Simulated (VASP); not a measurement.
Consider the following.

```
CELL_PARAMETERS angstrom
      5.57642     0.00000     0.00000
      2.78821     4.82932     0.00000
      0.00000     0.00000    21.02088
ATOMIC_POSITIONS crystal
  Pd 0.00000 0.00000 0.33755
  Pd 0.50000 0.00000 0.33755
  Pd 0.00000 0.50000 0.33755
  Pd 0.50000 0.50000 0.33755
  Pd 0.16667 0.16667 0.44585
  Pd 0.66667 0.16667 0.44585
  Pd 0.16667 0.66667 0.44585
  Pd 0.66667 0.66667 0.44585
  Pd 0.83333 0.33333 0.55415
  Pd 0.33333 0.33333 0.55415
  Pd 0.83333 0.83333 0.55415
  Pd 0.33333 0.83333 0.55415
  Pd 0.00000 0.00000 0.66245
  Pd 0.50000 0.00000 0.66245
  Pd 0.00000 0.50000 0.66245
  Pd 0.50000 0.50000 0.66245
  O  0.00000 0.00000 0.76130
```

The numbers are results of PBE GGA, VASP's PBE PAW potentials (set 64) (plane waves; VASP), not measurements. Settings: PREC = Normal, EDIFF = 1E-5, 400 eV cut-off, 6×6×1 Γ-centred mesh, first-order Methfessel-Paxton smearing of 0.10 eV, potentials Pd O.

Q: The ions are relaxed. Predict the relaxed structure.

A: 
```
CELL_PARAMETERS angstrom
      5.57642     0.00000     0.00000
      2.78821     4.82932     0.00000
      0.00000     0.00000    21.02088
ATOMIC_POSITIONS crystal
  Pd 0.00000 0.00000 0.33936
  Pd 0.49997 0.00006 0.33900
  Pd 0.00006 0.49997 0.33900
  Pd 0.49997 0.49997 0.33900
  Pd 0.16653 0.16653 0.44747
  Pd 0.66695 0.16653 0.44747
  Pd 0.16653 0.66695 0.44747
  Pd 0.66667 0.66667 0.44723
  Pd 0.83339 0.33321 0.55495
  Pd 0.33333 0.33333 0.55415
  Pd 0.83339 0.83339 0.55495
  Pd 0.33321 0.83339 0.55495
  Pd 0.00000 0.00000 0.66100
  Pd 0.50021 0.99958 0.66291
  Pd 0.99958 0.50021 0.66291
  Pd 0.50021 0.50021 0.66291
  O  0.00000 0.00000 0.74656
```

Q: How much energy does the relaxation gain?

A: The energy (σ→0) changes by -38.2 meV/atom, in 17 ionic steps.

The cell is a thin slab with vacuum, built from Pd (fcc): (111) face, O adsorbed.
